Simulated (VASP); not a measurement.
# From one sheet to two: 1T-PdTe2 monolayer, part 4 of 5

Aim: relax 1T-PdTe2 monolayer, place its levels against the vacuum, then find how two sheets stack and bind.

VASP 6.6.1, plane waves and PAW; the level of theory is named at each step.

So far. Step 10 (A rigid stacking): Energy at zero smearing: -26.93378 eV.

## Step 11: A rigid stacking

Level of this step: PBE with D3(BJ); plane waves and PAW (Pd, Te) (VASP).

INCAR reads:

```
SYSTEM = Te2Pd
PREC = Normal
ENCUT = 350
EDIFF = 1E-05
NELM = 120
ISMEAR = 0
SIGMA = 0.03
LREAL = .FALSE.
ALGO = Fast
GGA = PE
IVDW = 12
NBANDS = 28
LASPH = .TRUE.
LORBIT = 11
LWAVE = .FALSE.
LCHARG = .FALSE.
KPAR = 4
IDIPOL = 3
LDIPOL = .TRUE.
DIPOL = 0.5 0.5 0.5
```

POSCAR reads:

```
Te2Pd
1.0
    3.9578566262      0.0000000000      0.0000000000
   -1.9789283131      3.4276043828      0.0000000000
    0.0000000000      0.0000000000     25.7273320664
Pd Te
2 4
Direct
    0.0000000000      0.0000000000      0.3850703600
    0.0000000000      0.0000000000      0.6149296400
    0.3333333300      0.6666666700      0.3303879300
    0.6666666700      0.3333333300      0.4397527900
    0.6666666700      0.3333333300      0.5602472100
    0.3333333300      0.6666666700      0.6696120700
```

KPOINTS reads:

```
Automatic mesh
0
Gamma
9 9 1
0 0 0
```

PAW data sets: Pd and Te (PBE family, release 64).

Command:

```
$ mpirun -np 4 vasp_std
```

Log:

```text
[... set-up lines as in an earlier step ...]
 entering main loop
       N       E                     dE             d eps       ncg     rms          rms(c)
DAV:   1     0.255504383731E+03    0.25550E+03   -0.13067E+04   672   0.891E+02
DAV:   2    -0.359787954011E+01   -0.25910E+03   -0.25072E+03   916   0.198E+02
DAV:   3    -0.242888107869E+02   -0.20691E+02   -0.20233E+02   788   0.604E+01
DAV:   4    -0.249684272715E+02   -0.67962E+00   -0.67552E+00   924   0.116E+01
[...]
RMM:  16    -0.243916687450E+02   -0.45632E-04   -0.11505E-05   449   0.119E-02    0.357E-03
RMM:  17    -0.243916971211E+02   -0.28376E-04   -0.50078E-06   407   0.837E-03    0.129E-03
RMM:  18    -0.243917015324E+02   -0.44113E-05   -0.18950E-06   303   0.569E-03
   1 F= -.26813319E+02 E0= -.26812132E+02  d E =-.237410E-02
```

Elapsed: 12 s, on 4 MPI ranks of Intel Xeon 6975P-C (Granite Rapids), shared host; peak memory 0.91 GiB.

OUTCAR, selected parts (step 11):

```text
 Edisp (eV)   -2.42162

  Total       0.85873     0.85873     0.51127     0.00000     0.00000    -0.00000
  in kB       3.94204     3.94204     2.34699     0.00000     0.00000    -0.00000
  external pressure =        3.41 kB  Pullay stress =        0.00 kB

 POSITION                                       TOTAL-FORCE (eV/Angst)
 -----------------------------------------------------------------------------------
      0.00000      0.00000      9.90683        -0.000000      0.000000      0.187545
      0.00000      0.00000     15.82050        -0.000000      0.000000     -0.187545
     -0.00000      2.28507      8.50000        -0.000000     -0.000000     -0.173369
      1.97893      1.14253     11.31367        -0.000000      0.000000     -0.110123
      1.97893      1.14253     14.41367        -0.000000     -0.000000      0.110123
     -0.00000      2.28507     17.22733         0.000000     -0.000000      0.173369
 -----------------------------------------------------------------------------------
    total drift:                               -0.000001      0.000001     -0.000000

  FREE ENERGIE OF THE ION-ELECTRON SYSTEM (eV)
  ---------------------------------------------------
  free  energy   TOTEN  =       -26.8133185790 eV

  energy  without entropy=      -26.8109444807  energy(sigma->0) =      -26.81213153

[... 2 parts as in an earlier step ...]

[... 1 further part left out ...]
[key lines of the parts left out:]
E-fermi :   0.7413
```

Energy at zero smearing: -26.81213 eV.

## Step 12: A rigid stacking

INCAR is that of step 11.

POSCAR reads:

```
Te2Pd
1.0
    3.9578566262      0.0000000000      0.0000000000
   -1.9789283131      3.4276043828      0.0000000000
    0.0000000000      0.0000000000     25.7273320664
Pd Te
2 4
Direct
    0.0000000000      0.0000000000      0.3850703600
    0.3333333300      0.6666666700      0.6149296400
    0.3333333300      0.6666666700      0.3303879300
    0.6666666700      0.3333333300      0.4397527900
    0.0000000000      1.0000000000      0.5602472100
    0.6666666700      0.3333333300      0.6696120700
```

KPOINTS is that of step 11.

Command:

```
$ mpirun -np 4 vasp_std
```

Log:

```text
[... set-up lines as in an earlier step ...]
 entering main loop
       N       E                     dE             d eps       ncg     rms          rms(c)
DAV:   1     0.255374058922E+03    0.25537E+03   -0.13082E+04   672   0.891E+02
DAV:   2    -0.395281979669E+01   -0.25933E+03   -0.25260E+03   924   0.198E+02
DAV:   3    -0.245252164841E+02   -0.20572E+02   -0.20137E+02   780   0.601E+01
DAV:   4    -0.251997976517E+02   -0.67458E+00   -0.67255E+00   868   0.116E+01
[...]
RMM:  18    -0.245541818564E+02   -0.17677E-04   -0.20236E-06   350   0.659E-03    0.332E-03
RMM:  19    -0.245542044117E+02   -0.22555E-04   -0.54475E-06   432   0.761E-03    0.151E-03
RMM:  20    -0.245542109156E+02   -0.65038E-05   -0.68285E-07   193   0.392E-03
   1 F= -.26980912E+02 E0= -.26978444E+02  d E =-.493609E-02
```

Wall time 14 s (4 MPI ranks); peak memory 0.87 GiB; 44 s of CPU time.

Parts of OUTCAR (step 12):

```text
 Edisp (eV)   -2.42670

  Total       0.12997     0.12997    -1.53996     0.00000     0.00000     0.00000
  in kB       0.59665     0.59665    -7.06928     0.00000     0.00000     0.00000
  external pressure =       -1.96 kB  Pullay stress =        0.00 kB

 POSITION                                       TOTAL-FORCE (eV/Angst)
 -----------------------------------------------------------------------------------
      0.00000      0.00000      9.90683        -0.000000      0.000000      0.184257
     -0.00000      2.28507     15.82050         0.000000     -0.000000     -0.206840
     -0.00000      2.28507      8.50000        -0.000000     -0.000000     -0.087135
      1.97893      1.14253     11.31367         0.000000      0.000000      0.295473
      0.00000      0.00000     14.41367         0.000000      0.000000     -0.261726
      1.97893      1.14253     17.22733         0.000000     -0.000000      0.075970
 -----------------------------------------------------------------------------------
    total drift:                                0.000001      0.000001     -0.000955

  FREE ENERGIE OF THE ION-ELECTRON SYSTEM (eV)
  ---------------------------------------------------
  free  energy   TOTEN  =       -26.9809117608 eV

  energy  without entropy=      -26.9759756733  energy(sigma->0) =      -26.97844372

[... 2 parts as in an earlier step ...]

[... 1 further part left out ...]
[key lines of the parts left out:]
E-fermi :   0.8641
```

Energy at zero smearing: -26.97844 eV.

## Step 13: Relaxing the bilayer

The lowest stacking relaxes at the monolayer's lattice.

Changes to INCAR since step 12:

```diff
@@ -3,3 +3,3 @@
 ENCUT = 350
-EDIFF = 1E-05
+EDIFF = 1E-06
 NELM = 120
@@ -17,2 +17,8 @@
 KPAR = 4
+IBRION = 2
+NSW = 50
+ISIF = 2
+EDIFFG = -0.015
+POTIM = 0.4
+MAXMIX = 40
 IDIPOL = 3
```

POSCAR is that of step 12.

KPOINTS is that of step 12.

Command:

```
$ mpirun -np 4 vasp_std
```

Log:

```text
[... set-up lines as in an earlier step ...]
 entering main loop
       N       E                     dE             d eps       ncg     rms          rms(c)
[... 5 cycles as in an earlier step ...]
RMM:   6    -0.248921983732E+02    0.32287E+00   -0.35180E+00   672   0.104E+01    0.935E+00
RMM:   7    -0.248033396403E+02    0.88859E-01   -0.19730E+00   672   0.724E+00    0.500E+00
RMM:   8    -0.245814396411E+02    0.22190E+00   -0.69956E-01   672   0.517E+00    0.851E-01
RMM:   9    -0.245590802104E+02    0.22359E-01   -0.46369E-02   697   0.935E-01    0.469E-01
RMM:  10    -0.245541951710E+02    0.48850E-02   -0.67374E-03   680   0.382E-01    0.233E-01
RMM:  11    -0.245543132348E+02   -0.11806E-03   -0.35339E-03   679   0.303E-01    0.105E-01
RMM:  12    -0.245540344785E+02    0.27876E-03   -0.91899E-04   711   0.142E-01    0.496E-02
RMM:  13    -0.245539993599E+02    0.35119E-04   -0.22051E-04   721   0.721E-02    0.276E-02
RMM:  14    -0.245540350873E+02   -0.35727E-04   -0.12565E-04   683   0.452E-02    0.140E-02
RMM:  15    -0.245540685811E+02   -0.33494E-04   -0.25988E-05   685   0.248E-02    0.756E-03
RMM:  16    -0.245541170909E+02   -0.48510E-04   -0.14404E-05   605   0.135E-02    0.437E-03
RMM:  17    -0.245541617436E+02   -0.44653E-04   -0.10882E-05   581   0.110E-02    0.417E-03
RMM:  18    -0.245541832650E+02   -0.21521E-04   -0.21106E-06   446   0.569E-03    0.342E-03
RMM:  19    -0.245542041731E+02   -0.20908E-04   -0.46123E-06   466   0.619E-03    0.126E-03
RMM:  20    -0.245542115026E+02   -0.73295E-05   -0.59814E-07   402   0.320E-03    0.957E-04
RMM:  21    -0.245542179747E+02   -0.64721E-05   -0.63214E-07   396   0.280E-03    0.504E-04
RMM:  22    -0.245542216398E+02   -0.36652E-05   -0.20368E-07   231   0.156E-03    0.460E-04
RMM:  23    -0.245542257548E+02   -0.41149E-05   -0.96675E-08   174   0.138E-03    0.160E-04
RMM:  24    -0.245542264580E+02   -0.70317E-06   -0.23527E-08   130   0.120E-03
   1 F= -.26980927E+02 E0= -.26978459E+02  d E =-.269809E+02
 curvature:   0.00 expect dE= 0.000E+00 dE for cont linesearch  0.000E+00
 trial: gam= 0.00000 g(F)=  0.949E-02 g(S)=  0.000E+00 ort = 0.000E+00 (trialstep = 0.100E+01)
 search vector abs. value=  0.949E-02
 bond charge predicted
       N       E                     dE             d eps       ncg     rms          rms(c)
DAV:   1    -0.245600792686E+02   -0.58535E-02   -0.77040E-01   704   0.409E+00    0.386E-01
RMM:   2    -0.245609045413E+02   -0.82527E-03   -0.13141E-02   673   0.705E-01    0.136E-01
RMM:   3    -0.245613491930E+02   -0.44465E-03   -0.24497E-03   673   0.311E-01    0.922E-02
RMM:   4    -0.245613814861E+02   -0.32293E-04   -0.56544E-04   709   0.150E-01    0.527E-02
RMM:   5    -0.245614551764E+02   -0.73690E-04   -0.15088E-04   714   0.752E-02    0.115E-02
RMM:   6    -0.245614367512E+02    0.18425E-04   -0.41180E-05   722   0.360E-02    0.613E-03
RMM:   7    -0.245614615160E+02   -0.24765E-04   -0.11923E-05   660   0.173E-02    0.473E-03
RMM:   8    -0.245614680381E+02   -0.65221E-05   -0.10720E-06   412   0.570E-03    0.225E-03
RMM:   9    -0.245614755109E+02   -0.74728E-05   -0.64464E-07   403   0.452E-03    0.153E-03
RMM:  10    -0.245614763096E+02   -0.79864E-06   -0.15832E-07   333   0.225E-03
   2 F= -.26989549E+02 E0= -.26987030E+02  d E =-.862203E-02
[... from here on, the cycles between the ionic steps are left out ...]
   3 F= -.27005322E+02 E0= -.27003050E+02  d E =-.243947E-01
   4 F= -.26998858E+02 E0= -.26998121E+02  d E =-.179305E-01
   5 F= -.27007688E+02 E0= -.27005597E+02  d E =-.267606E-01
   6 F= -.27016696E+02 E0= -.27014643E+02  d E =-.900772E-02
   7 F= -.27039048E+02 E0= -.27037573E+02  d E =-.313602E-01
   8 F= -.27058276E+02 E0= -.27057804E+02  d E =-.505881E-01
   9 F= -.27069355E+02 E0= -.27068864E+02  d E =-.110788E-01
  10 F= -.27095684E+02 E0= -.27095085E+02  d E =-.374079E-01
  11 F= -.27112234E+02 E0= -.27110901E+02  d E =-.539582E-01
  12 F= -.27113214E+02 E0= -.27112091E+02  d E =-.549382E-01
  13 F= -.27121662E+02 E0= -.27119930E+02  d E =-.844835E-02
  14 F= -.27127820E+02 E0= -.27125652E+02  d E =-.146058E-01
  15 F= -.27127912E+02 E0= -.27125784E+02  d E =-.146975E-01
  16 F= -.27128383E+02 E0= -.27126243E+02  d E =-.471372E-03
  17 F= -.27128388E+02 E0= -.27126246E+02  d E =-.476194E-03
 curvature:  -1.12 expect dE=-0.325E-04 dE for cont linesearch -0.668E-06
 ZBRENT: interpolating
 opt :   2.0899  next Energy=   -27.128388 (dE=-0.477E-03)
 bond charge predicted
       N       E                     dE             d eps       ncg     rms          rms(c)
DAV:   1    -0.245760211695E+02   -0.14620E-04   -0.13386E-04   716   0.537E-02    0.511E-03
RMM:   2    -0.245760210165E+02    0.15298E-06   -0.15626E-06   365   0.788E-03
  18 F= -.27128387E+02 E0= -.27126246E+02  d E =-.475510E-03
 curvature:  -0.76 expect dE=-0.152E-04 dE for cont linesearch -0.798E-06
 trial: gam=-0.01542 g(F)=  0.201E-04 g(S)=  0.000E+00 ort = 0.219E-04 (trialstep = 0.198E+01)
 search vector abs. value=  0.196E-04
 reached required accuracy - stopping structural energy minimisation
```

Wall time 2 min (4 MPI ranks); peak memory 0.98 GiB.

Parts of OUTCAR (step 13):

```text
   NELECT =      44.0000    total number of electrons

 Edisp (eV)   -2.55238

 dipolmoment           0.000000      0.000000     -0.000509 electrons x Angstroem

 E-fermi :   0.7948

 k-point     1 :       0.0000    0.0000    0.0000
  band No.  band energies     occupation
    ...
     15      -1.6576      2.00000
     16      -1.1346      2.00000
     17      -0.5438      2.00000
     18       0.4257      2.00000
     19       0.4257      2.00000
     20       0.9025      0.00000
     21       0.9025      0.00000
     22       1.3892      0.00000
     23       2.2326      0.00000
     24       2.2326      0.00000
    ...

 Edisp (eV)   -2.55237

  Total      -0.16070    -0.16070    -0.38660    -0.00000     0.00000     0.00000
  in kB      -0.73770    -0.73770    -1.77471    -0.00000     0.00000     0.00000
  external pressure =       -1.08 kB  Pullay stress =        0.00 kB

 POSITION                                       TOTAL-FORCE (eV/Angst)
 -----------------------------------------------------------------------------------
     -0.00000      0.00000     10.16122         0.000000     -0.000000      0.008268
     -0.00000      2.28507     15.56641         0.000000     -0.000000     -0.004575
     -0.00000      2.28507      8.73044         0.000000     -0.000000      0.014777
      1.97893      1.14253     11.58251        -0.000000     -0.000000      0.001671
      0.00000      0.00000     14.15192         0.000000     -0.000000     -0.012101
      1.97893      1.14253     16.98950        -0.000000      0.000000     -0.008039
 -----------------------------------------------------------------------------------
    total drift:                                0.000003      0.000001     -0.003936

  FREE ENERGIE OF THE ION-ELECTRON SYSTEM (eV)
  ---------------------------------------------------
  free  energy   TOTEN  =       -27.1283871274 eV

  energy  without entropy=      -27.1241046665  energy(sigma->0) =      -27.12624590

 vacuum level on the upper side and lower side of the slab         5.254         5.262

[... 7 parts as in an earlier step ...]

[... 11 further parts left out ...]
```

CONTCAR:

```
Te2Pd
   1.00000000000000
     3.9578566261999999    0.0000000000000000    0.0000000000000000
    -1.9789283130999999    3.4276043827999998    0.0000000000000000
     0.0000000000000000    0.0000000000000000   25.7273320663999989
  Pd              Te
     2     4
Direct
     0.0000000000000000    0.0000000000000000    0.3949583338484621
     0.3333333300000021    0.6666666699999979    0.6050533193009473
     0.3333333300000021    0.6666666699999979    0.3393448024633305
     0.6666666699999979    0.3333333300000021    0.4502024459760088
     0.0000000000000000    0.0000000000000000    0.5500735103680605
     0.6666666699999979    0.3333333300000021    0.6603675880431910
```

The run keeps the 6 symmetry operations of its start, so it cannot find a distortion of lower symmetry.

Relaxation path:

```tsv
step	energy less that of the first step (eV)	largest force (eV/Å)
1	0.0000	0.2954
2	-0.0086	0.2568
3	-0.0244	0.2014
4	-0.0179	0.5155
5	-0.0268	0.3382
6	-0.0358	0.3151
7	-0.0581	0.2777
8	-0.0773	0.4761
9	-0.0884	0.4261
10	-0.1148	0.2984
11	-0.1313	0.2870
12	-0.1323	0.2690
13	-0.1407	0.1654
14	-0.1469	0.0782
15	-0.1470	0.0752
16	-0.1475	0.0179
17	-0.1475	0.0179
18	-0.1475	0.0148
```

The atoms that moved most (Å):

```tsv
atom	dx	dy	dz	length
Te4	0.000	0.000	0.269	0.269
Te5	0.000	0.000	-0.262	0.262
Pd1	0.000	0.000	0.254	0.254
Pd2	0.000	0.000	-0.254	0.254
Te6	0.000	0.000	-0.238	0.238
Te3	0.000	0.000	0.230	0.230
```

Final coordinates:

```cif
data_structure
_symmetry_space_group_name_H-M 'P 1'
_symmetry_Int_Tables_number 1
_cell_length_a 3.9579
_cell_length_b 3.9579
_cell_length_c 25.7273
_cell_angle_alpha 90.000
_cell_angle_beta 90.000
_cell_angle_gamma 120.000
_cell_volume 349.02
loop_
_atom_site_label
_atom_site_type_symbol
_atom_site_fract_x
_atom_site_fract_y
_atom_site_fract_z
_atom_site_occupancy
Pd1 Pd 0.00000 0.00000 0.39496 1
Pd2 Pd 0.33333 0.66667 0.60505 1
Te3 Te 0.33333 0.66667 0.33934 1
Te4 Te 0.66667 0.33333 0.45020 1
Te5 Te 0.00000 0.00000 0.55007 1
Te6 Te 0.66667 0.33333 0.66037 1
```

This step gave:

| Quantity | Value |
| --- | --- |
| electronic cycles | 214 |
| free energy (TOTEN) | -27.13 eV |
| energy at zero smearing | -27.13 eV |
| Fermi energy | 0.7948 eV |
| dipole moment | 0, 0, -5.09e-4 e·Å |

The run ended after 18 ionic steps, 0.147 eV below its first step, once the forces on the free atoms met EDIFFG = -0.015.

[end of part 4 of 5]

[Lines on the potential files, build, host, timing and source positions are cut from VASP's logs without a mark.]

[Logs are printed without paths, hosts, clocks, repeated set-up lines and the standing remarks that a program may print on its own settings, such as how far it seeks lower states.]

[Hosts, paths, dates, database ids (printed as entryN), source tags and the programs' standing remarks are cut or masked in the printed files.]

[Runs that stopped without an error message from VASP are left out.]

[In band tables of VASP the shares of atoms and orbitals are scaled to a sum of 1 inside the atoms' spheres.]
